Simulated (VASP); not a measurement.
These are PBEsol GGA, VASP's PBE PAW potentials (set 64) (plane waves; VASP 6.6.1) values and carry that method's errors.

The input files of a VASP run:

File KPOINTS:
```
Automatic mesh
0
Gamma
15 15 15
0 0 0
```

### INCAR
```
SYSTEM  =  TiN
PREC  =  Accurate; ENCUT  =  620; LREAL  =  .FALSE.
LASPH  =  .TRUE.
EDIFF  =  1E-6; NELM  =  100; ALGO  =  Normal
LMAXMIX  =  4
ISMEAR  =  1; SIGMA  =  0.1
GGA  =  PS
IBRION  =  2; NSW  =  40; ISIF  =  3
EDIFFG  =  -0.02
LWAVE  =  .FALSE.; LCHARG  =  .FALSE.
```

File POSCAR:
```
TiN
1.0
  0.0000000000   2.1031677039   2.1031677039
  2.1031677039   0.0000000000   2.1031677039
  2.1031677039   2.1031677039   0.0000000000
Ti N
1 1
Cart
  0.0000000000   0.0000000000   0.0000000000
  2.1031677039   2.1031677039   2.1031677039
```

POTCAR, in this order: Ti_sv N (PBE.64 set). Program: vasp_std.

What VASP printed:

File OSZICAR:
```
       N       E                     dE             d eps       ncg     rms          rms(c)
DAV:   1     0.154986804160E+03    0.15499E+03   -0.99811E+03  2880   0.191E+03
DAV:   2    -0.108202570299E+02   -0.16581E+03   -0.15848E+03  3016   0.448E+02
DAV:   3    -0.249683403067E+02   -0.14148E+02   -0.13731E+02  3572   0.128E+02
DAV:   4    -0.257050839138E+02   -0.73674E+00   -0.73575E+00  3928   0.278E+01
DAV:   5    -0.257289998452E+02   -0.23916E-01   -0.23914E-01  3744   0.425E+00    0.193E+01
DAV:   6    -0.210609876796E+02    0.46680E+01   -0.29398E+01  3528   0.726E+01    0.661E+00
DAV:   7    -0.208186353242E+02    0.24235E+00   -0.30099E+00  3444   0.229E+01    0.524E+00
DAV:   8    -0.208959445207E+02   -0.77309E-01   -0.11862E+00  3100   0.158E+01    0.466E+00
DAV:   9    -0.207888328754E+02    0.10711E+00   -0.27929E-01  3088   0.845E+00    0.119E+00
DAV:  10    -0.207864867796E+02    0.23461E-02   -0.97979E-02  3092   0.464E+00    0.810E-01
DAV:  11    -0.207832162345E+02    0.32705E-02   -0.13594E-02  3080   0.172E+00    0.136E-01
DAV:  12    -0.207831183916E+02    0.97843E-04   -0.10245E-03  4316   0.492E-01    0.340E-02
DAV:  13    -0.207831213907E+02   -0.29990E-05   -0.80986E-05  3520   0.133E-01    0.959E-03
DAV:  14    -0.207831217399E+02   -0.34923E-06   -0.40547E-06  3252   0.223E-02
   1 F= -.20783122E+02 E0= -.20783212E+02  d E =-.207831E+02
```

OUTCAR:
```
------------------------ aborting loop because EDIFF is reached ----------------------------------------
  FORCE on cell =-STRESS in cart. coord.  units (eV):
  Direction    XX          YY          ZZ          XY          YZ          ZX
  --------------------------------------------------------------------------------------
  Total       -0.0324637     -0.0324637     -0.0324637      0.0000000      0.0000000     -0.0000000
  in kB       -2.7954848     -2.7954848     -2.7954848      0.0000000      0.0000000     -0.0000000
  external PRESSURE =      -2.7954848 kB  Pullay stress =       0.0000000 kB
  volume of cell :       18.61
      direct lattice vectors                 reciprocal lattice vectors
     0.000000000  2.103167704  2.103167704    -0.237736629  0.237736629  0.237736629
     2.103167704  0.000000000  2.103167704     0.237736629 -0.237736629  0.237736629
     2.103167704  2.103167704  0.000000000     0.237736629  0.237736629 -0.237736629
 POSITION                                       TOTAL-FORCE (eV/Angst)
 -----------------------------------------------------------------------------------
      0.00000      0.00000      0.00000        -0.000000      0.000000     -0.000000
      2.10317      2.10317      2.10317         0.000000     -0.000000      0.000000
 -----------------------------------------------------------------------------------
    total drift:                                0.000000     -0.000000     -0.000000
  FREE ENERGIE OF THE ION-ELECTRON SYSTEM (eV)
  ---------------------------------------------------
  free  energy   TOTEN  =       -20.7831217399 eV

  energy  without entropy=      -20.7833918972  energy(sigma->0) =      -20.78321179

 reached required accuracy - stopping structural energy minimisation
```
(Selected blocks of OUTCAR.)

The compound is TiN in the rock salt structure. It was relaxed first. The electron count is odd and the run is not spin-polarised, which forces a metal.
